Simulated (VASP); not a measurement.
```
BaS
1.0
    4.56501     0.00000     0.00000
    0.00000     4.56501     0.00000
    0.00000     0.00000    34.52241
Ba S
6 6
Cartesian
  4.56501   2.28251   9.23446
  2.28251   4.56501  12.39131
  0.00000   2.28251  15.64196
  2.28251   4.56501  18.88044
  4.56501   2.28251  22.13110
  2.28251   0.00000  25.28795
  4.56501   2.28251  12.38573
  2.28251   4.56501   9.21891
  4.56501   2.28251  18.87286
  2.28251   0.00000  15.64955
  0.00000   2.28251  25.30349
  2.28251   0.00000  22.13668
```

Method: PBE GGA, VASP's PBE PAW potentials (set 64) (plane waves; VASP). Numerical set-up: PREC = Normal, 400 eV cut-off, 5×5×1 Γ-centred mesh, Gaussian smearing of 0.050 eV, potentials Ba_sv S.

Unless said otherwise, spin-orbit coupling is left out, though it shifts the bands of the heavy elements here.

**Question.** Estimate the energy per atom (σ→0), band gap (on the k-mesh) with the smallest direct gap where there is one.

**Answer.** 
The band gap (on the k-mesh) is 2.06 eV and the smallest direct gap (on the k-mesh) comes out as 2.06 eV. The energy per atom (σ→0) comes out as -5.029 eV/atom.

The absolute energy has meaning only against runs of the same code, potentials and settings.

The cell is a thin slab with vacuum, built from BaS (rock salt): (100) face.
